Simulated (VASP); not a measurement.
Method: PBE GGA, VASP's PBE PAW potentials (set 64) (plane waves; VASP).

A VASP calculation is set up with these files.

### POSCAR
```
MnAs
1
    3.4126270000     0.0000000000     0.0000000000
   -1.7063130000     2.9554210000     0.0000000000
    0.0000000000     0.0000000000    11.5129270000
Mn As
4 4
Direct
  0.3333330000   0.6666670000   0.1250000000
  0.6666670000   0.3333330000   0.6250000000
  0.6666670000   0.3333330000   0.8750000000
  0.3333330000   0.6666670000   0.3750000000
  0.0000000000   0.0000000000   0.0000000000
  0.0000000000   0.0000000000   0.5000000000
  0.3333330000   0.6666670000   0.7500000000
  0.6666670000   0.3333330000   0.2500000000
```

### KPOINTS
```
Automatic mesh
0
Gamma
4 4 1
0 0 0
```

### INCAR
```
LORBIT = 11
ISPIN = 2
ALGO = Normal   ! blocked Davidson
LASPH = .TRUE.   ! aspherical one-centre terms
SYSTEM = MnAs
ISMEAR = 0
LREAL = .FALSE.   ! projection in real space or not
EDIFF = 1E-6   ! SCF stop (eV)
LMAXMIX = 4
PREC = Accurate
ISIF = 2
SIGMA = 0.136   ! width (eV)
ENCUT = 300   ! plane-wave cut-off (eV)
MAGMOM = 4.0 4.0 4.0 4.0 0.0 0.0 0.0 0.0
LWAVE = .FALSE.
NELM = 100   ! most electronic steps
GGA = PE
LCHARG = .FALSE.
```

POTCAR, in this order: Mn_pv As (PBE.64 set). Program: vasp_std.

Output

### OSZICAR
```
       N       E                     dE             d eps       ncg     rms          rms(c)
DAV:   1     0.656542926178E+03    0.65654E+03   -0.28953E+04   904   0.113E+03
DAV:   2    -0.285341595019E+01   -0.65940E+03   -0.62067E+03   841   0.373E+02
DAV:   3    -0.578088151551E+02   -0.54955E+02   -0.52871E+02   927   0.116E+02
DAV:   4    -0.595416210369E+02   -0.17328E+01   -0.17204E+01   901   0.187E+01
DAV:   5    -0.595597534188E+02   -0.18132E-01   -0.18125E-01   922   0.225E+00    0.291E+01
DAV:   6    -0.596140177782E+02   -0.54264E-01   -0.65686E+01   899   0.594E+01    0.265E+01
DAV:   7    -0.547297887189E+02    0.48842E+01   -0.30513E+01   851   0.433E+01    0.912E+00
DAV:   8    -0.550092961022E+02   -0.27951E+00   -0.19493E+00   852   0.580E+00    0.434E+00
DAV:   9    -0.551560093013E+02   -0.14671E+00   -0.33289E-01   892   0.374E+00    0.166E+00
DAV:  10    -0.551947826236E+02   -0.38773E-01   -0.33284E-02   867   0.121E+00    0.803E-01
DAV:  11    -0.552178950902E+02   -0.23112E-01   -0.17797E-02   885   0.657E-01    0.325E-01
DAV:  12    -0.552214770773E+02   -0.35820E-02   -0.39530E-03   876   0.264E-01    0.137E-01
DAV:  13    -0.552216289907E+02   -0.15191E-03   -0.32450E-04   892   0.112E-01    0.492E-02
DAV:  14    -0.552216589791E+02   -0.29988E-04   -0.54415E-05   875   0.368E-02    0.206E-02
DAV:  15    -0.552216699389E+02   -0.10960E-04   -0.55945E-06   798   0.134E-02    0.970E-03
DAV:  16    -0.552216727835E+02   -0.28446E-05   -0.66086E-07   441   0.544E-03    0.419E-03
DAV:  17    -0.552216728283E+02   -0.44791E-07   -0.40586E-07   426   0.511E-03
   1 F= -.55221673E+02 E0= -.55195516E+02  d E =-.523141E-01  mag=     9.8358
```

OUTCAR:
```
------------------------ aborting loop because EDIFF is reached ----------------------------------------
  FORCE on cell =-STRESS in cart. coord.  units (eV):
  Direction    XX          YY          ZZ          XY          YZ          ZX
  --------------------------------------------------------------------------------------
  Total        7.0164596      7.0164564      5.7420799      0.0000012     -0.0000000      0.0000000
  in kB       96.8132242     96.8131799     79.2293114      0.0000164     -0.0000000      0.0000000
  external PRESSURE =      90.9519052 kB  Pullay stress =       0.0000000 kB
  volume of cell :      116.12
      direct lattice vectors                 reciprocal lattice vectors
     3.412627000  0.000000000  0.000000000     0.293029388  0.169180585  0.000000000
    -1.706313000  2.955421000  0.000000000     0.000000000  0.338361269  0.000000000
     0.000000000  0.000000000 11.512927000     0.000000000  0.000000000  0.086858885
 POSITION                                       TOTAL-FORCE (eV/Angst)
 -----------------------------------------------------------------------------------
     -0.00000      1.97028      1.43912        -0.000000     -0.000000      0.201230
      1.70632      0.98514      7.19558        -0.000000      0.000000      0.201230
      1.70632      0.98514     10.07381         0.000000      0.000000     -0.201230
     -0.00000      1.97028      4.31735        -0.000000     -0.000000     -0.201230
      0.00000      0.00000      0.00000         0.000000     -0.000000     -0.000000
      0.00000      0.00000      5.75646         0.000000     -0.000000     -0.000000
     -0.00000      1.97028      8.63470         0.000000      0.000000     -0.000000
      1.70632      0.98514      2.87823         0.000000     -0.000000     -0.000000
 -----------------------------------------------------------------------------------
    total drift:                               -0.001078      0.000415     -0.000013
  FREE ENERGIE OF THE ION-ELECTRON SYSTEM (eV)
  ---------------------------------------------------
  free  energy   TOTEN  =       -55.2216728283 eV

  energy  without entropy=      -55.1693587046  energy(sigma->0) =      -55.19551577

 total charge

# of ion       s       p       d       tot
------------------------------------------
    1        0.303   6.276   5.216  11.795
    2        0.303   6.276   5.216  11.795
    3        0.303   6.276   5.216  11.795
    4        0.303   6.276   5.216  11.795
    5        1.208   1.608   0.076   2.893
    6        1.208   1.608   0.076   2.893
    7        1.220   1.573   0.084   2.877
    8        1.220   1.573   0.084   2.877
--------------------------------------------------
tot          6.066  31.469  21.185  58.720

 magnetization (x)

# of ion       s       p       d       tot
------------------------------------------
    1        0.040   0.017   2.485   2.543
    2        0.040   0.017   2.485   2.543
    3        0.040   0.017   2.485   2.543
    4        0.040   0.017   2.485   2.543
    5       -0.006  -0.084   0.004  -0.086
    6       -0.006  -0.084   0.004  -0.086
    7        0.000  -0.123   0.002  -0.121
    8        0.000  -0.123   0.002  -0.121
--------------------------------------------------
tot          0.150  -0.346   9.954   9.758
```
(Selected blocks of OUTCAR.)

File OUTCAR:
```
 val. band max:        8.4806419266   @ k =   0.2500   0.2500   0.0000

 cond. band min:       8.5720665183   @ k =   0.2500   0.2500   0.0000


 Fermi energy:         8.5659939816

 spin component 1

 k-point     1 :       0.0000    0.0000    0.0000
  band No.  band energies     occupation
      1     -40.8584      1.00000
      2     -40.8584      1.00000
      3     -40.8578      1.00000
      4     -40.8578      1.00000
      5     -40.8539      1.00000
      6     -40.8539      1.00000
      7     -40.8534      1.00000
      8     -40.8534      1.00000
      9     -40.7926      1.00000
     10     -40.7817      1.00000
     11     -40.7453      1.00000
     12     -40.7348      1.00000
     13      -5.6910      1.00000
     14      -4.7321      1.00000
     15      -4.6943      1.00000
     16      -3.0393      1.00000
     17       1.0540      1.00000
     18       3.7894      1.00000
     19       4.0391      1.00000
     20       4.5253      1.00000
     21       4.5253      1.00000
     22       5.1874      1.00000
     23       5.1874      1.00000
     24       5.2018      1.00000
     25       5.2018      1.00000
     26       5.4005      1.00000
     27       5.9632      1.00000
     28       5.9632      1.00000
     29       6.0114      1.00000
     30       6.0114      1.00000
     31       6.3051      1.00000
     32       6.3051      1.00000
     33       6.6102      1.00000
     34       6.6102      1.00000
     35       6.8005      1.00000
     36       6.8005      1.00000
     37       7.3443      1.00000
     38       7.7004      1.00000
     39       7.9719      1.00000
     40       9.5873      0.00000
     41      10.0142      0.00000
     42      10.0142      0.00000
     43      11.4770      0.00000
     44      11.4770      0.00000
     45      11.6249      0.00000
     46      11.6249      0.00000
     47      12.7847      0.00000
     48      12.7847      0.00000
     49      13.6655      0.00000
...
```

At this cut-off the stress carries a Pulay error, which pulls relaxed volumes low. The moments were started parallel, and other spin orders were not tried in this run.

The structure was generated: MnAs was put into an ordered model structure, which need not be its known phase. The cell was not relaxed at this level, and its volume differs by -5.9 % from the start's. The k-mesh is coarse (spacing up to 0.55 per Å, 2π included), so the numbers may not be converged in it.
